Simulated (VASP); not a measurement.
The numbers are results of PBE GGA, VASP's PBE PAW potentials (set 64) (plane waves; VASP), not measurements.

A VASP calculation is set up with these files.

File KPOINTS:
```
Automatic
0
gamma
 4 4 5
0 0 0
```

**INCAR**
```
# general
SYSTEM  = MnF2
PREC    = Accurate
ENCUT   = 400
LREAL   = .FALSE.
LASPH   = .TRUE.

# electronic loop
EDIFF   = 1E-6
NELM    = 100
ALGO    = Normal
LMAXMIX = 4

# smearing
ISMEAR  = -1
SIGMA   = 0.05

# functional
GGA     = PE

# spin
ISPIN   = 2

# ions
ISIF    = 2

# output
LWAVE   = .FALSE.
LCHARG  = .FALSE.
LORBIT  = 11
```

### POSCAR
```
MnF2
1
    4.9208160000     0.0000000000     0.0000000000
    0.0000000000     4.9208160000     0.0000000000
    0.0000000000     0.0000000000     3.3428720000
Mn F
2 4
Direct
  0.5000000000   0.5000000000   0.5000000000
  0.0000000000   0.0000000000   0.0000000000
  0.6951700000   0.6951700000   0.0000000000
  0.3048300000   0.3048300000   0.0000000000
  0.8048300000   0.1951700000   0.5000000000
  0.1951700000   0.8048300000   0.5000000000
```

POTCAR, in this order: Mn_pv F (PBE.64 set). Program: vasp_std. The INCAR's line for the spin-polarised start is left out here.

Output of the run:

**OSZICAR**
```
       N       E                     dE             d eps       ncg     rms          rms(c)
DAV:   1     0.606587437924E+03    0.60659E+03   -0.26999E+04  2752   0.142E+03
DAV:   2     0.113182971787E+02   -0.59527E+03   -0.56018E+03  2836   0.443E+02
DAV:   3    -0.418962765437E+02   -0.53215E+02   -0.52694E+02  2816   0.147E+02
DAV:   4    -0.427746310192E+02   -0.87835E+00   -0.87547E+00  2828   0.206E+01
DAV:   5    -0.427859516130E+02   -0.11321E-01   -0.11320E-01  2736   0.245E+00    0.209E+01
DAV:   6    -0.393602174852E+02    0.34257E+01   -0.20473E+01  3016   0.338E+01    0.160E+01
DAV:   7    -0.394071703541E+02   -0.46953E-01   -0.13758E+00  2640   0.952E+00    0.108E+01
DAV:   8    -0.393630166648E+02    0.44154E-01   -0.14951E-01  2736   0.320E+00    0.549E+00
DAV:   9    -0.393894031481E+02   -0.26386E-01   -0.36892E-02  2680   0.190E+00    0.895E-01
DAV:  10    -0.393895128756E+02   -0.10973E-03   -0.11272E-02  2824   0.668E-01    0.162E-01
DAV:  11    -0.393899627599E+02   -0.44988E-03   -0.52935E-04  2652   0.156E-01    0.836E-02
DAV:  12    -0.393902042859E+02   -0.24153E-03   -0.11173E-04  2656   0.705E-02    0.337E-02
DAV:  13    -0.393902463376E+02   -0.42052E-04   -0.24322E-05  2728   0.378E-02    0.138E-02
DAV:  14    -0.393902486124E+02   -0.22748E-05   -0.26633E-06  2276   0.103E-02    0.764E-03
DAV:  15    -0.393902488721E+02   -0.25968E-06   -0.10236E-06  1612   0.671E-03
   1 F= -.39390249E+02 E0= -.39390249E+02  d E =-.151890E-06  mag=    10.0000
```

**OUTCAR**
```
------------------------ aborting loop because EDIFF is reached ----------------------------------------
  FORCE on cell =-STRESS in cart. coord.  units (eV):
  Direction    XX          YY          ZZ          XY          YZ          ZX
  --------------------------------------------------------------------------------------
  Total       -4.3608945     -4.3608945     -4.3994123     -0.0000000      0.0000000      0.0000000
  in kB      -86.3161694    -86.3161694    -87.0785621     -0.0000000      0.0000000      0.0000000
  external PRESSURE =     -86.5703003 kB  Pullay stress =       0.0000000 kB
  volume of cell :       80.95
      direct lattice vectors                 reciprocal lattice vectors
     4.920816000  0.000000000  0.000000000     0.203218328  0.000000000  0.000000000
     0.000000000  4.920816000  0.000000000     0.000000000  0.203218328  0.000000000
     0.000000000  0.000000000  3.342872000     0.000000000  0.000000000  0.299143970
 POSITION                                       TOTAL-FORCE (eV/Angst)
 -----------------------------------------------------------------------------------
      2.46041      2.46041      1.67144         0.000000      0.000000      0.000000
      0.00000      0.00000      0.00000         0.000000      0.000000      0.000000
      3.42080      3.42080      0.00000        -0.002579     -0.002579      0.000000
      1.50001      1.50001      0.00000         0.002579      0.002579     -0.000000
      3.96042      0.96040      1.67144         0.002579     -0.002579      0.000000
      0.96040      3.96042      1.67144        -0.002579      0.002579      0.000000
 -----------------------------------------------------------------------------------
    total drift:                               -0.000000      0.000000     -0.000000
  FREE ENERGIE OF THE ION-ELECTRON SYSTEM (eV)
  ---------------------------------------------------
  free  energy   TOTEN  =       -39.3902488721 eV

  energy  without entropy=      -39.3902487202  energy(sigma->0) =      -39.39024880

 total charge

# of ion       s       p       d       tot
------------------------------------------
    1        0.158   6.136   4.935  11.230
    2        0.158   6.136   4.935  11.230
    3        1.769   4.381   0.000   6.150
    4        1.769   4.381   0.000   6.150
    5        1.769   4.381   0.000   6.150
    6        1.769   4.381   0.000   6.150
--------------------------------------------------
tot          7.394  29.797   9.870  47.061

 magnetization (x)

# of ion       s       p       d       tot
------------------------------------------
    1        0.024   0.021   4.551   4.596
    2        0.024   0.021   4.551   4.596
    3        0.008   0.078   0.000   0.087
    4        0.008   0.078   0.000   0.087
    5        0.008   0.078   0.000   0.087
    6        0.008   0.078   0.000   0.087
--------------------------------------------------
tot          0.082   0.354   9.102   9.538
```
(Selected blocks of OUTCAR.)

At this cut-off the stress carries a Pulay error, which pulls relaxed volumes low. The run starts with the two Mn moments parallel and stays ferromagnetic, whereas real rutile MnF2 orders antiferromagnetically at low temperature. Other spin orders were not tried in this run.

The structure comes from a computed database's MnF2 entry; how it stands against other phases isn't given here. The cell was not relaxed at this level.
